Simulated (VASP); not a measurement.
Computed with rev-vdW-DF2, VASP's PBE PAW potentials (set 64) (plane waves; VASP).

The input files of a VASP run:

### INCAR
```
SYSTEM = P
PREC = Accurate
ENCUT = 520
EDIFF = 1E-6
NELM = 100
ALGO = Normal
LREAL = .FALSE.
LASPH = .TRUE.
ISMEAR = 0
SIGMA = 0.05
GGA = MK
PARAM1 = 0.1234568
PARAM2 = 0.7114
ZAB_VDW = -1.8867
LUSE_VDW = .TRUE.
AGGAC = 0.0
LWAVE = .FALSE.
LCHARG = .FALSE.
IBRION = 2
ISIF = 3
NSW = 60
EDIFFG = -0.02
```

### POSCAR
```
P
1
    1.6645627817    -5.2463938552     0.0000000000
    1.6645627817     5.2463938552    -0.0000000000
    0.0000000000    -0.0000000000     4.3403842756
P
4
Direct
  0.1031890471   0.8968109529   0.9222754528
  0.3968109529   0.6031890471   0.4222754528
  0.6031890471   0.3968109529   0.5777245472
  0.8968109529   0.1031890471   0.0777245472
```

**KPOINTS**
```
Automatic mesh
0
Gamma
6 6 5
0 0 0
```

POTCAR, in this order: P (PBE.64 set). Program: vasp_std.

The resulting files:

File OSZICAR:
```
       N       E                     dE             d eps       ncg     rms          rms(c)
DAV:   1     0.682738220794E+02    0.68274E+02   -0.84497E+03  1092   0.121E+03
DAV:   2    -0.129033253311E+02   -0.81177E+02   -0.78425E+02  1430   0.176E+02
DAV:   3    -0.170150533984E+02   -0.41117E+01   -0.40870E+01  1500   0.431E+01
DAV:   4    -0.170697400188E+02   -0.54687E-01   -0.54649E-01  1372   0.584E+00
DAV:   5    -0.170708452526E+02   -0.11052E-02   -0.11050E-02  1524   0.738E-01    0.914E+00
DAV:   6    -0.169941002004E+02    0.76745E-01   -0.65717E-02  1266   0.153E+00    0.547E+00
DAV:   7    -0.169647914273E+02    0.29309E-01   -0.11474E-01  1398   0.206E+00    0.277E-01
DAV:   8    -0.169642621417E+02    0.52929E-03   -0.89825E-03  1272   0.636E-01    0.992E-02
DAV:   9    -0.169643096855E+02   -0.47544E-04   -0.36008E-04  1494   0.140E-01    0.608E-02
DAV:  10    -0.169643166464E+02   -0.69609E-05   -0.38180E-05  1338   0.386E-02    0.256E-02
DAV:  11    -0.169643216067E+02   -0.49602E-05   -0.81146E-06  1386   0.255E-02    0.380E-03
DAV:  12    -0.169643218076E+02   -0.20095E-06   -0.33502E-07   846   0.448E-03
   1 F= -.16964322E+02 E0= -.16964316E+02  d E =-.169643E+02
       N       E                     dE             d eps       ncg     rms          rms(c)
DAV:   1    -0.169655529676E+02   -0.12314E-02   -0.56318E-02  1164   0.146E+00    0.227E-01
DAV:   2    -0.169651937803E+02    0.35919E-03   -0.36976E-03  1434   0.426E-01    0.836E-02
DAV:   3    -0.169649049480E+02    0.28883E-03   -0.42898E-04  1322   0.138E-01    0.379E-02
DAV:   4    -0.169648621542E+02    0.42794E-04   -0.19030E-04  1416   0.859E-02    0.965E-03
DAV:   5    -0.169648623665E+02   -0.21233E-06   -0.17949E-05  1368   0.301E-02    0.101E-02
DAV:   6    -0.169648624232E+02   -0.56660E-07   -0.81248E-07   732   0.703E-03
   2 F= -.16964862E+02 E0= -.16964856E+02  d E =-.540616E-03
       N       E                     dE             d eps       ncg     rms          rms(c)
DAV:   1    -0.169649034402E+02   -0.41074E-04   -0.15501E-03  1158   0.242E-01    0.370E-02
DAV:   2    -0.169648933297E+02    0.10110E-04   -0.10346E-04  1422   0.713E-02    0.141E-02
DAV:   3    -0.169648853280E+02    0.80017E-05   -0.11963E-05  1316   0.231E-02    0.651E-03
DAV:   4    -0.169648841795E+02    0.11485E-05   -0.52601E-06  1236   0.143E-02    0.156E-03
DAV:   5    -0.169648842319E+02   -0.52380E-07   -0.45904E-07   624   0.503E-03
   3 F= -.16964884E+02 E0= -.16964879E+02  d E =-.562424E-03
       N       E                     dE             d eps       ncg     rms          rms(c)
DAV:   1    -0.169650073160E+02   -0.12314E-03   -0.40000E-03  1230   0.386E-01    0.362E-02
DAV:   2    -0.169649834018E+02    0.23914E-04   -0.18943E-04  1438   0.887E-02    0.196E-02
DAV:   3    -0.169649761519E+02    0.72499E-05   -0.30499E-05  1452   0.332E-02    0.642E-03
DAV:   4    -0.169649763496E+02   -0.19774E-06   -0.27579E-06  1100   0.116E-02
   4 F= -.16964976E+02 E0= -.16964973E+02  d E =-.921177E-04
```

**OUTCAR**
```
------------------------ aborting loop because EDIFF is reached ----------------------------------------
  FORCE on cell =-STRESS in cart. coord.  units (eV):
  Direction    XX          YY          ZZ          XY          YZ          ZX
  --------------------------------------------------------------------------------------
  Total        0.0026178      0.0003610     -0.0199932      0.0000000      0.0000000      0.0000000
  in kB        0.0552770      0.0076218     -0.4221714      0.0000000      0.0000000      0.0000000
  external PRESSURE =      -0.1197575 kB  Pullay stress =       0.0000000 kB
  volume of cell :       75.88
      direct lattice vectors                 reciprocal lattice vectors
     1.670516077 -5.238555626  0.000000000     0.299308703 -0.095446156 -0.000000000
     1.670516077  5.238555626  0.000000000     0.299308703  0.095446156  0.000000000
     0.000000000 -0.000000000  4.335221483     0.000000000  0.000000000  0.230668722
 POSITION                                       TOTAL-FORCE (eV/Angst)
 -----------------------------------------------------------------------------------
      1.67052      4.15838      3.99781         0.000000     -0.003252      0.011510
      1.67052      1.08017      1.83019         0.000000      0.003252      0.011510
      1.67052     -1.08017      2.50503         0.000000     -0.003252     -0.011510
      1.67052     -4.15838      0.33742         0.000000      0.003252     -0.011510
 -----------------------------------------------------------------------------------
    total drift:                                0.000000      0.000000     -0.000000
  FREE ENERGIE OF THE ION-ELECTRON SYSTEM (eV)
  ---------------------------------------------------
  free  energy   TOTEN  =       -16.9649763496 eV

  energy  without entropy=      -16.9649686585  energy(sigma->0) =      -16.96497250

 reached required accuracy - stopping structural energy minimisation
```
(Selected blocks of OUTCAR.)

**CONTCAR**
```
P
   1.00000000000000
     1.6705160773347549   -5.2385556259488038    0.0000000000000000
     1.6705160773347549    5.2385556259488038    0.0000000000000000
     0.0000000000000000   -0.0000000000000000    4.3352214829370057
  P
     4
Direct
     0.1030983301079143    0.8969016698920858    0.9221686547824129
     0.3969016698920858    0.6030983301079142    0.4221686547824129
     0.6030983301079142    0.3969016698920858    0.5778313452175871
     0.8969016698920858    0.1030983301079143    0.0778313452175870
```

OUTCAR:
```
 val. band max:        6.4225731685   @ k =   0.5000   0.5000   0.0000

 cond. band min:       6.6433990111   @ k =   0.5000   0.1667   0.0000


 Fermi energy:         6.5306812867

 k-point     1 :       0.0000    0.0000    0.0000
  band No.  band energies     occupation
      1      -9.1196      2.00000
      2      -6.0711      2.00000
      3      -2.8055      2.00000
      4      -0.3543      2.00000
      5       1.6850      2.00000
      6       1.9276      2.00000
      7       2.5745      2.00000
      8       3.7389      2.00000
      9       3.9997      2.00000
     10       5.2141      2.00000
     11       7.4248      0.00000
     12       7.7718      0.00000
     13       8.4776      0.00000
     14       9.6552      0.00000

 k-point     2 :       0.1667    0.0000    0.0000
  band No.  band energies     occupation
      1      -8.7810      2.00000
      2      -5.7804      2.00000
      3      -3.0898      2.00000
      4      -0.0241      2.00000
      5       0.8375      2.00000
      6       1.4703      2.00000
      7       1.9706      2.00000
      8       3.4805      2.00000
      9       3.8757      2.00000
     10       5.4024      2.00000
     11       7.7328      0.00000
     12       8.3924      0.00000
     13       9.8026      0.00000
     14       9.9512      0.00000

 k-point     3 :       0.3333    0.0000    0.0000
  band No.  band energies     occupation
      1      -7.7868      2.00000
      2      -4.9038      2.00000
      3      -4.3838      2.00000
      4      -1.4242      2.00000
      5       0.8602      2.00000
      6       0.9787      2.00000
      7       2.6740      2.00000
      8       3.5207      2.00000
      9       3.9759      2.00000
     10       4.9441      2.00000
     11       6.8615      0.00000
     12       8.1315      0.00000
     13       8.4549      0.00000
     14       8.8484      0.00000

 k-point     4 :       0.5000    0.0000    0.0000
  band No.  band energies     occupation
...
```

The compound is P in the black structure. This run relaxes it. Symmetry was kept, so distortions that lower it aren't found. The start is the result of an earlier pass. The band edges are the highest filled and lowest empty levels on the 6×6×5 mesh only. Edges between its points are missed, so the gap read from them is too wide for this functional.
